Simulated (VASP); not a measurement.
# LaSi2 (I4/mmm) in VASP: notebook

LaSi2 is run at these levels: PBEsol; tasks: single point.

Program: VASP 6.6.1. These are calculated values, not measurements. Logs are shortened: lines on timing, memory, paths and dates and some standing lists are left out, and cuts for length are marked.

## Step 1: The cell of the first run

Symmetry: I4/mmm, No. 139, tetragonal system. Conventional cell: a = 3.428 Å, b = 3.428 Å, c = 10.600 Å, α = 90.00°, β = 90.00°, γ = 90.00°. Within 4.1 Å of La (site symmetry 4/mmm) lie 10 Si at 3.09 to 3.28 Å and 4 La at 3.43 Å. Within 3.4 Å of Si (site symmetry 4mm) lie 4 Si at 2.58 Å and 5 La at 3.09 to 3.28 Å.

## Step 2: Single point, PBEsol (volume scaled by 1.020)

INCAR reads:

```
SYSTEM = LaSi2
  ALGO = Normal
  EDIFF = 1E-6
  ENCUT = 520
  GGA = PS
  ISIF = 2
  ISMEAR = 0
  LASPH = .TRUE.
  LCHARG = .FALSE.
  LREAL = .FALSE.
  LWAVE = .FALSE.
  NBANDS = 16
  NELM = 80
  PREC = Accurate
  SIGMA = 0.05
```

KPOINTS reads:

```
k-points
0
G
  12 12 12
  0 0 0
```

POSCAR reads:

```
LaSi2
1.0
   -1.7138022239      1.7138022239      5.2998092515
    1.7138022239     -1.7138022239      5.2998092515
    1.7138022239      1.7138022239     -5.2998092515
La Si
1 2
Direct
    0.0000000000      0.0000000000      0.0000000000
    0.2911700833      0.2911700833      0.0000000000
    0.7088299167      0.7088299167      0.0000000000
```

Potentials or basis: VASP PAW PBE potentials, release 64 (La, Si).

On the command line:

```bash
cat potpaw_PBE.64/La/POTCAR potpaw_PBE.64/Si/POTCAR > POTCAR
mpirun -np 1 vasp_std > vasp.out
```

OUTCAR:

```text
SYSTEM = LaSi2
   EDIFF = 1E-6
   ENCUT = 520
   GGA = PS
   ISIF = 2
   ISMEAR = 0
   LASPH = .TRUE.
   LREAL = .FALSE.
   NELM = 80
   PREC = Accurate

 ion  position               nearest neighbor table
   1  0.000  0.000  0.000-   2 3.09   3 3.09   3 3.28   2 3.28   3 3.28   3 3.28   3 3.28   2 3.28
                             2 3.28   2 3.28
   2  0.291  0.291  0.000-   3 2.58   3 2.58   3 2.58   3 2.58   1 3.09   1 3.28   1 3.28   1 3.28
                             1 3.28
   3  0.709  0.709  0.000-   2 2.58   2 2.58   2 2.58   2 2.58   1 3.09   1 3.28   1 3.28   1 3.28
                             1 3.28

  LATTYP: Found a body centered tetragonal cell.
 ALAT       =     3.4276044478
 C/A-ratio  =     3.0924275728

  Lattice vectors:

 A1 = (  -1.7138022239,   1.7138022239,   5.2998092515)
 A2 = (   1.7138022239,  -1.7138022239,   5.2998092515)
 A3 = (   1.7138022239,   1.7138022239,  -5.2998092515)

Analysis of symmetry for initial positions (statically):
=====================================================================
 Subroutine PRICEL returns:
 Original cell was already a primitive cell.

 Routine SETGRP: Setting up the symmetry group for a
 body centered tetragonal supercell.

 Subroutine GETGRP returns: Found 16 space group operations
 (whereof 16 operations were pure point group operations)
 out of a pool of 16 trial point group operations.

The static configuration has the point symmetry D_4h.

Analysis of symmetry for dynamics (positions and initial velocities):
=====================================================================
 Subroutine PRICEL returns:
 Original cell was already a primitive cell.

 Routine SETGRP: Setting up the symmetry group for a
 body centered tetragonal supercell.

 Subroutine GETGRP returns: Found 16 space group operations
 (whereof 16 operations were pure point group operations)
 out of a pool of 16 trial point group operations.

The dynamic configuration has the point symmetry D_4h.

 Subroutine INISYM returns: Found 16 space group operations
 (whereof 16 operations are pure point group operations),
 and found     1 'primitive' translations

----------------------------------------------------------------------------------------

                                     Primitive cell

  volume of cell :      62.2647

  direct lattice vectors                    reciprocal lattice vectors
    -1.713802224  1.713802224  5.299809252     0.000000000  0.291748950  0.094343018
     1.713802224 -1.713802224  5.299809252     0.291748950  0.000000000  0.094343018
     1.713802224  1.713802224 -5.299809252     0.291748950  0.291748950  0.000000000

  length of vectors
     5.827710891  5.827710891  5.827710891     0.306623638  0.306623638  0.412595322

  position of ions in fractional coordinates (direct lattice)
     0.000000000  0.000000000  0.000000000
     0.291170083  0.291170083  0.000000000
     0.708829917  0.708829917  0.000000000

  ion indices of the primitive-cell ions
   primitive index   ion index
                 1           1
                 2           2
                 3           3

----------------------------------------------------------------------------------------

 KPOINTS: k-points

Automatic generation of k-mesh.
 Grid dimensions read from file:
 generate k-points for:   12   12   12

 Generating k-lattice:

  Cartesian coordinates                     Fractional coordinates (reciprocal lattice)
     0.000000000  0.024312413  0.007861918     0.083333333 -0.000000000  0.000000000
     0.024312413  0.000000000  0.007861918    -0.000000000  0.083333333  0.000000000
     0.024312413  0.024312413  0.000000000     0.000000000  0.000000000  0.083333333

  Length of vectors
     0.025551970  0.025551970  0.034382944

  Shift w.r.t. Gamma in fractional coordinates (k-lattice)
     0.000000000  0.000000000  0.000000000

 Subroutine IBZKPT returns following result:
 ===========================================

 Found    163 irreducible k-points:

 Following reciprocal coordinates:
            Coordinates               Weight
  0.000000  0.000000  0.000000      1.000000
  0.083333  0.000000 -0.000000      8.000000
  0.166667  0.000000 -0.000000      8.000000
  0.250000  0.000000 -0.000000      8.000000
  0.333333  0.000000 -0.000000      8.000000
  0.416667  0.000000 -0.000000      8.000000
[... 16 lines left out ...]
  0.500000  0.166667 -0.000000     16.000000
 -0.416667  0.166667  0.000000     16.000000
 [... further k-points ...]
   k-points           NKPTS =    163   k-points in BZ     NKDIM =    163   number of bands    NBANDS=     16
   number of dos      NEDOS =    301   number of ions     NIONS =      3
   total plane-waves  NPLWV = 110592
   dimension x,y,z NGX =    48 NGY =   48 NGZ =   48
   dimension x,y,z NGXF=    96 NGYF=   96 NGZF=   96
   ions per type =               1   2
   NGX,Y,Z   is equivalent  to a cutoff of  13.69, 13.69, 13.69 a.u.
   NGXF,Y,Z  is equivalent  to a cutoff of  27.39, 27.39, 27.39 a.u.
 SYSTEM =  LaSi2
   PREC   = accura    normal or accurate (medium, high low for compatibility)
   ISTART =      0    job   : 0-new  1-cont  2-samecut
   ICHARG =      2    charge: 1-file 2-atom 10-const
   ISPIN  =      1    spin polarized calculation?
   LNONCOLLINEAR =      F non collinear calculations
   LSORBIT =      F    spin-orbit coupling
   LASPH  =      T    aspherical Exc in radial PAW
   ENCUT  =  520.0 eV  38.22 Ry    6.18 a.u.  10.84 10.84 10.84*2*pi/ulx,y,z
   NELM   =     80;   NELMIN=  2; NELMDL= -5     # of ELM steps
   EDIFF  = 0.1E-05   stopping-criterion for ELM
   LREAL  =      F    real-space projection
   EDIFFG = 0.1E-04   stopping-criterion for IOM
   NSW    =      0    number of steps for IOM
   IBRION =     -1    ionic relax: 0-MD 1-quasi-New 2-CG
   NFREE  =      0    steps in history (QN), initial steepest desc. (CG)
   ISIF   =      2    stress and relaxation
   ISYM   =      2    0-nonsym 1-usesym 2-fastsym
   POTIM  = 0.5000    time-step for ionic-motion
   TEBEG  =    0.0;   TEEND  =   0.0 temperature during run
   PSTRESS=    0.0 pullay stress
   NELECT =      19.0000    total number of electrons
   NUPDOWN=      -1.0000    fix difference up-down
   EMIN   =  10.00;   EMAX   =-10.00  energy-range for DOS
   EFERMI =   0.00;   METHOD = LEGACY
   ISMEAR =     0;   SIGMA  =   0.05  broadening in eV -4-tet -1-fermi 0-gaus
   EFERMI_NEDOS =   21; number of points for ismear=-14 and -15
   IALGO  =     38    algorithm
   IMIX   =      4    mixing-type and parameters
     AMIX     =   0.40;   BMIX     =  1.00
     AMIX_MAG =   1.60;   BMIX_MAG =  1.00
  volume/ion in A,a.u.               =      20.75       140.06
  Fermi-wavevector in a.u.,A,eV,Ry     =   1.102162  2.082784 16.527832  1.214761
  Thomas-Fermi vector in A             =   2.238601
   LORBIT       =      0    0 simple, 1 ext, 2 COOP (PROOUT), +10 PAW based schemes
   GGA     = PS    functional components
   LHFCALC =     F    Hartree Fock is set to
   AEXX    =    0.0000 exact exchange contribution
   IVDW    =     0    specifies the selected vdW correction
   LEPSILON=     F    determine dielectric tensor
   LRPA    =     F    only Hartree local field effects (RPA)
 non-spin polarized calculation
 Gauss-broadening in eV      SIGMA  =   0.05
  energy-cutoff  :      520.00
  volume of cell :       62.26
 maximum number of plane-waves:      1698
 NGX is ok and might be reduce to    48
   NGX = 21   NGY = 21   NGZ = 21

 number of electron      19.0000000 magnetization

 Free energy of the ion-electron system (eV)
  ---------------------------------------------------
  ext. energy  EPLUGINS =         0.00000000
  ---------------------------------------------------
  free energy    TOTEN  =       -18.04772953 eV

  energy without entropy =      -18.04501426  energy(sigma->0) =      -18.04637190

 E-fermi :   9.0709     XC(G=0): -10.6717

 val. band max:        9.0617021902   @ k =   0.2500   0.2500   0.2500
 cond. band min:       9.0710021640   @ k =   0.3333   0.2500   0.1667
 fundamental gap:      0.0092999739
 Fermi energy:         9.0709247613

 k-point     1 :       0.0000    0.0000    0.0000
  band No.  band energies     occupation
      1     -23.4437      2.00000
      2      -7.3751      2.00000
      3      -6.4507      2.00000
      4      -6.4507      2.00000
      5      -2.3553      2.00000
      6       5.3697      2.00000
[... 8 lines left out ...]
     15      11.6615      0.00000
     16      11.6616      0.00000

 k-point     2 :       0.0833    0.0000   -0.0000
  band No.  band energies     occupation
      1     -23.4318      2.00000
      2      -7.3616      2.00000
      3      -6.5809      2.00000
      4      -6.4398      2.00000
      5      -2.2440      2.00000
      6       5.1482      2.00000
[... 8 lines left out ...]
     15      11.6068      0.00000
     16      11.6670      0.00000

 k-point     3 :       0.1667    0.0000   -0.0000
  band No.  band energies     occupation
      1     -23.3990      2.00000
      2      -7.3236      2.00000
      3      -6.9157      2.00000
      4      -6.4100      2.00000
      5      -1.9268      2.00000
      6       4.5396      2.00000
[... 8 lines left out ...]
     15      11.5132      0.00000
     16      11.6702      0.00000

 k-point     4 :       0.2500    0.0000   -0.0000
  band No.  band energies     occupation
      1     -23.3535      2.00000
      2      -7.3416      2.00000
      3      -7.2619      2.00000
      4      -6.3687      2.00000
      5      -1.4381      2.00000
      6       3.6450      2.00000
[... 8 lines left out ...]
     15      11.5886      0.00000
     16      11.6462      0.00000
[... 324 lines left out ...]
 k-point    22 :       0.4167    0.1667   -0.0000
  band No.  band energies     occupation
      1     -23.2299      2.00000
      2      -7.9178      2.00000
      3      -7.1123      2.00000
      4      -6.7156      2.00000
      5       0.2726      2.00000
      6       2.0746      2.00000
[... 8 lines left out ...]
     15      11.5964      0.00000
     16      11.8347      0.00000

 k-point    23 :       0.5000    0.1667   -0.0000
  band No.  band energies     occupation
      1     -23.2174      2.00000
      2      -8.0108      2.00000
      3      -7.0830      2.00000
      4      -6.7012      2.00000
      5       0.8268      2.00000
      6       1.3335      2.00000
[... 8 lines left out ...]
     15      11.5786      0.00000
     16      11.8730      0.00000

 k-point    24 :      -0.4167    0.1667    0.0000
  band No.  band energies     occupation
      1     -23.2301      2.00000
      2      -7.9186      2.00000
      3      -7.0889      2.00000
      4      -6.7156      2.00000
      5       0.1751      2.00000
      6       1.9694      2.00000
[... 8 lines left out ...]
     15      11.5597      0.00000
     16      11.8069      0.00000

 [... further k-points ...]

------------------------ aborting loop because EDIFF is reached ----------------------------------------

  FORCE on cell =-STRESS in cart. coord.  units (eV):
  Direction    XX          YY          ZZ          XY          YZ          ZX
  --------------------------------------------------------------------------------------
  -------------------------------------------------------------------------------------
  Total       -0.5788482     -0.5788482     -0.6173476      0.0000000     -0.0000000      0.0000000
  in kB      -14.8947639    -14.8947639    -15.8854209      0.0000000     -0.0000000      0.0000000
  external PRESSURE =     -15.2249829 kB  Pullay stress =       0.0000000 kB

 VOLUME and BASIS-vectors are now :
 -----------------------------------------------------------------------------
  energy-cutoff  :      520.00
  volume of cell :       62.26
      direct lattice vectors                 reciprocal lattice vectors
    -1.713802224  1.713802224  5.299809252     0.000000000  0.291748950  0.094343018
     1.713802224 -1.713802224  5.299809252     0.291748950  0.000000000  0.094343018
     1.713802224  1.713802224 -5.299809252     0.291748950  0.291748950  0.000000000

 POSITION                                       TOTAL-FORCE (eV/Angst)
 -----------------------------------------------------------------------------------
      0.00000      0.00000      0.00000        -0.000000     -0.000000     -0.000000
      0.00000      0.00000      3.08629        -0.000000     -0.000000      0.005604
      0.00000      0.00000      7.51333         0.000000      0.000000     -0.005604
 -----------------------------------------------------------------------------------
    total drift:                               -0.000000      0.000000     -0.000000

  FREE ENERGIE OF THE ION-ELECTRON SYSTEM (eV)
  ---------------------------------------------------
  free  energy   TOTEN  =       -18.0477295329 eV

  energy  without entropy=      -18.0450142600  energy(sigma->0) =      -18.04637190
```

Run time: 7.3 min. Hardware: 1 thread of Intel Xeon 6975P-C, shared host; peak memory 0.48 GiB.

What came out:

```yaml
Free_energy: -18.0477 eV
Pressure: -1.5 GPa
Largest_force: 0.006 eV/Å
```

Forces in eV/Å, atoms in the order of the input:
```
La   0.000  0.000  0.000
Si   0.000  0.000  0.006
Si   0.000  0.000 -0.006
```

Levels at points of the mesh, in eV from the Fermi level:
```csv
k point,band 5,band 6,band 7,band 8,band 9,band 10,band 11,band 12,band 13,band 14
"(0.00, 0.00, 0.00)",-11.43,-3.70,-2.70,-1.11,-1.11,-0.63,1.08,1.53,2.33,2.33
"(0.50, 0.00, 0.00)",-8.61,-7.94,-3.13,-1.54,-0.25,1.12,1.55,1.80,1.93,2.32
"(0.50, 0.50, 0.00)",-6.48,-5.77,-5.36,-4.72,-2.77,-1.08,0.12,1.62,2.36,2.40
"(0.50, 0.50, 0.50)",-10.44,-5.68,-1.26,-0.88,-0.64,-0.64,0.64,2.01,2.37,2.37
```

Caveat: the PAW data sets were made with another functional, which shifts forces and pressure a little; spin-orbit coupling is left out, which moves the levels of the heavy elements.

## Step 3: Single point, PBEsol (volume scaled by 1.040)

INCAR reads:

```
SYSTEM = LaSi2
  PREC = Accurate
  ENCUT = 520
  EDIFF = 1E-6
  ISMEAR = 0
  SIGMA = 0.05
  LREAL = .FALSE.
  LASPH = .TRUE.
  NELM = 100
  ALGO = Normal
  ISIF = 2
  LWAVE = .FALSE.
  LCHARG = .FALSE.
  GGA = PS
  NBANDS = 16
```

KPOINTS reads:

```
Automatic mesh
0
G
  12 12 12
  0 0 0
```

POSCAR reads:

```
LaSi2
1.0
   -1.7262855396      1.7262855396      5.3258575394
    1.7262855396     -1.7262855396      5.3258575394
    1.7262855396      1.7262855396     -5.3258575394
La Si
1 2
Direct
    0.0000000000      0.0000000000      0.0000000000
    0.2908371635      0.2908371635      0.0000000000
    0.7091628365      0.7091628365      0.0000000000
```

Potentials or basis: VASP PAW PBE potentials, release 64 (La, Si).

On the command line:

```bash
cat potpaw_PBE.64/La/POTCAR potpaw_PBE.64/Si/POTCAR > POTCAR
mpirun -np 1 vasp_std > vasp.out
```

Wall time 7.6 min (1 thread of Intel Xeon 6975P-C, shared host); peak memory 0.48 GiB.

The run converged. Its results:

```
Free energy   : -18.0307 eV
Pressure      : -3.0 GPa
Largest force : 0.007 eV/Å
```

Forces in eV/Å, atoms in the order of the input:
```
La   0.000  0.000  0.000
Si   0.000  0.000  0.007
Si   0.000  0.000 -0.007
```

Levels at points of the mesh, in eV from the Fermi level:
```
           k point  band 7  band 8  band 9  band 10  band 11  band 12
(0.00, 0.00, 0.00)   -2.68   -1.12   -1.12    -0.60     1.00     1.52
(0.50, 0.00, 0.00)   -3.08   -1.55   -0.26     1.08     1.51     1.77
(0.50, 0.50, 0.00)   -5.28   -4.66   -2.72    -1.02     0.12     1.60
(0.50, 0.50, 0.50)   -1.25   -0.85   -0.66    -0.66     0.64     1.97
```

Caveat: the PAW data sets were made with another functional, which shifts forces and pressure a little; spin-orbit coupling is left out, which moves the levels of the heavy elements.
